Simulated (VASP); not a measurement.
Relaxed, unreconstructed slabs of BN (wurtzite). All values below come from PBE GGA, VASP's PBE PAW potentials (set 64) (plane waves; VASP 6.6.1).

At this cut-off the stress carries a Pulay error, which pulls relaxed volumes low. Slab and bulk use different k-meshes, so the surface energy is good to a few per cent at best.

### Question
Order the faces (110) [32 atoms], (100) [28 atoms] by surface energy, lowest first.

### Answer
(100) [28 atoms] (1.95 J/m²), (110) [32 atoms] (2.18 J/m²)

Runs of the series that failed, ran out of time, didn't relax or are held back are left out, and each face is given by its thickest slab.

The cell is a thin slab with vacuum, built from BN (wurtzite, a metastable high-pressure form).
